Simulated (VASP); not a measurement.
Level of theory: PBE GGA with D4 dispersion, VASP's PBE PAW potentials (set 64) (plane waves; VASP).

VASP ran on this input.

**INCAR**
```
SYSTEM = Mg
PREC = Accurate
ENCUT = 520
EDIFF = 1E-7
NELM = 100
ALGO = Normal
LREAL = .FALSE.
LASPH = .TRUE.
ISMEAR = 0
SIGMA = 0.05
GGA = PE
IVDW = 13
LWAVE = .FALSE.
LCHARG = .FALSE.
LORBIT = 11
ICHARG = 11
```

KPOINTS:
```
k-points along high-symmetry lines
10
Line-mode
Reciprocal
  0.000000   0.000000   0.000000 ! GAMMA
 -0.000000   0.500000   0.000000 ! M

 -0.000000   0.500000   0.000000 ! M
 -0.333333   0.666667   0.000000 ! K

 -0.333333   0.666667   0.000000 ! K
  0.000000   0.000000   0.000000 ! GAMMA

  0.000000   0.000000   0.000000 ! GAMMA
  0.000000   0.000000   0.500000 ! A

  0.000000   0.000000   0.500000 ! A
 -0.000000   0.500000   0.500000 ! L

 -0.000000   0.500000   0.500000 ! L
 -0.333333   0.666667   0.500000 ! H

 -0.333333   0.666667   0.500000 ! H
  0.000000   0.000000   0.500000 ! A

 -0.000000   0.500000   0.500000 ! L
 -0.000000   0.500000   0.000000 ! M

 -0.333333   0.666667   0.500000 ! H
 -0.333333   0.666667   0.000000 ! K
```

POSCAR:
```
Mg
1
    1.6186958251    -2.8036638765    -0.0000000000
    1.6186958251     2.8036638765    -0.0000000000
   -0.0000000000    -0.0000000000     5.1180012317
Mg
2
Direct
  0.3333330000   0.6666670000   0.2500000000
  0.6666670000   0.3333330000   0.7500000000
```

POTCAR, in this order: Mg (PBE.64 set). Program: vasp_std. Read from the step before: CHGCAR.

Task: What will the output report for the number of k-points (NKPTS, repeated segment ends included), largest plane-wave count, number of space-group operations, FFT grid (NGX, NGY, NGZ)?

Result: 
```json
{
  "number of k-points (NKPTS)": "90",
  "largest_plane_wave_count": "1284",
  "number_of_space_group_operations": "24",
  "FFT grid (NGX, NGY, NGZ)": "24 × 24 × 40"
}
```

The compound is Mg in the hcp structure. It was relaxed first.
